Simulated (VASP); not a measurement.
Te3W2Se (an interface model): single point with PBEsol+D4

Te3W2Se (an interface model):

```xyz
6
Lattice="3.4113 0.0000 0.0000 -1.7056 2.9542 0.0000 0.0000 0.0000 25.3200" Properties=species:S:1:pos:R:3 pbc="T T T"
Te    1.7056    0.9847    7.5850
Te    1.7056    0.9847   11.2676
Te    0.0000    1.9695   17.7196
W     0.0000    1.9695    9.4252
W     0.0000    0.0000   15.8684
Se    0.0000    1.9695   14.2642
```

The cell was built by a generator and needn't be a form met in nature.

* Program: VASP 6.6.1
* Task: single point
* Functional: PBEsol
* Dispersion: D4
* Potentials or basis: VASP PAW PBE potentials, release 64 (Te, W_sv, Se)
* Cutoff: 520 eV
* k mesh: 12 × 12 × 1
* Occupations: gaussian, width 0.04 eV
* Spin: no spin polarisation

The largest force is 0.050 eV/Å, the band gap on the k mesh is 0.72 eV, indirect (least direct gap 0.92 eV) and the dispersion energy per atom is -0.279 eV.

Forces in eV/Å, atoms in the order of the input:
```
Te   0.000  0.000 -0.037
Te   0.000  0.000  0.037
Te   0.000  0.000  0.039
W    0.000  0.000 -0.002
W    0.000  0.000  0.013
Se   0.000  0.000 -0.050
```

Levels at points of the mesh, in eV from the valence-band top:
```csv
k point,band 23,band 24,band 25,band 26,band 27,band 28,band 29,band 30
"(0.00, 0.00, 0.00)",-1.22,-0.84,-0.84,0.00,2.21,2.21,3.11,3.11
"(0.50, 0.00, 0.00)",-1.57,-1.27,-1.25,-0.36,1.49,1.72,1.92,1.99
```

It took 3.3 min on 1 thread of AMD EPYC 9R45 (Zen 5), with other jobs on the host, peak memory 0.46 GiB.

Caveat: the PAW data sets were made with another functional, which shifts forces and pressure a little; spin-orbit coupling is left out, which moves the levels of the heavy elements. As with any semilocal functional, this PBEsol gap is likely too small.
